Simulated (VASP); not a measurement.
Input:

```xyz
6
Lattice="2.9382 0.0000 0.0000 0.0000 2.9382 0.0000 0.0000 0.0000 27.7427" Properties=species:S:1:pos:R:3 pbc="T T T"
Au     0.0000     1.4691     8.7255
Au     1.4691     0.0000    10.7656
Au     0.0000     1.4691    12.8352
Au     1.4691     0.0000    14.9076
Au     0.0000     1.4691    16.9771
Au     1.4691     0.0000    19.0172
```

These are PBE GGA, VASP's PBE PAW potentials (set 64) (plane waves; VASP) values and carry that method's errors. Numerical set-up: PREC = Normal, 400 eV cut-off, 9×9×1 Γ-centred mesh, first-order Methfessel-Paxton smearing of 0.10 eV, potentials Au.

Unless said otherwise, spin-orbit coupling is left out, though it shifts the bands of the heavy elements here.

**Question.** Predict the energy per atom (σ→0), band gap (on the k-mesh) with the smallest direct gap where there is one.

**Answer.** 
```yaml
band gap (on the k-mesh): none (metal, semimetal or under 0.01 eV)
energy per atom (σ→0): -3.070 eV/atom
```

The absolute energy has meaning only against runs of the same code, potentials and settings.

The cell is a thin slab with vacuum, built from Au (fcc): (100) face.
